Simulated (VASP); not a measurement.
Here is the system:

```
CELL_PARAMETERS angstrom
      3.61926     0.00000     0.00000
     -1.80963     3.13437     0.00000
      0.00000     0.00000    29.85929
ATOMIC_POSITIONS crystal
  O  0.00000 0.00000 0.27732
  O  0.66667 0.33333 0.37629
  O  0.33333 0.66667 0.32681
  O  0.33333 0.66667 0.47526
  O  0.00000 0.00000 0.42577
  O  0.00000 0.00000 0.57423
  O  0.66667 0.33333 0.52474
  O  0.66667 0.33333 0.67319
  O  0.33333 0.66667 0.62371
  O  0.00000 0.00000 0.72268
  Zr 0.66667 0.33333 0.30206
  Zr 0.33333 0.66667 0.40103
  Zr 0.00000 0.00000 0.50000
  Zr 0.66667 0.33333 0.59897
  Zr 0.33333 0.66667 0.69794
```

These are PBE GGA, VASP's PBE PAW potentials (set 64) (plane waves; VASP) values and carry that method's errors. Settings: PREC = Normal, EDIFF = 1E-5, 450 eV cut-off, 6×6×1 Γ-centred mesh, Gaussian smearing of 0.050 eV, potentials O Zr_sv.

At this cut-off the stress carries a Pulay error, which pulls relaxed volumes low.

Question: The ions are relaxed. Predict the relaxed structure.

Answer: 
```
CELL_PARAMETERS angstrom
      3.61926     0.00000     0.00000
     -1.80963     3.13437     0.00000
      0.00000     0.00000    29.85929
ATOMIC_POSITIONS crystal
  O  0.00000 0.00000 0.27656
  O  0.66667 0.33333 0.37548
  O  0.33333 0.66667 0.32801
  O  0.33333 0.66667 0.47526
  O  0.00000 0.00000 0.42536
  O  0.00000 0.00000 0.57464
  O  0.66667 0.33333 0.52474
  O  0.66667 0.33333 0.67199
  O  0.33333 0.66667 0.62452
  O  0.00000 0.00000 0.72344
  Zr 0.66667 0.33333 0.30318
  Zr 0.33333 0.66667 0.40057
  Zr 0.00000 0.00000 0.50000
  Zr 0.66667 0.33333 0.59943
  Zr 0.33333 0.66667 0.69682
```

Question: How much energy does the relaxation gain?

Answer: The energy (σ→0) changes by -4.5 meV/atom, in 8 ionic steps.

```tsv
step	E(σ→0) (eV)	max force (eV/Å)	pressure (GPa)	volume (Å³)
1	-141.6554	0.853	-3.18	338.73
2	-141.7090	0.410	-3.08	338.73
3	-141.7114	0.395	-3.11	338.73
4	-141.7225	0.083	-3.14	338.73
5	-141.7226	0.076	-3.14	338.73
6	-141.7229	0.117	-3.11	338.73
7	-141.7231	0.052	-3.13	338.73
8	-141.7234	0.025	-3.10	338.73
```

The cell is a thin slab with vacuum, built from ZrO2 (fluorite, the high-temperature cubic form, which is unstable at 0 K; the monoclinic form is the stable one): (111) face.
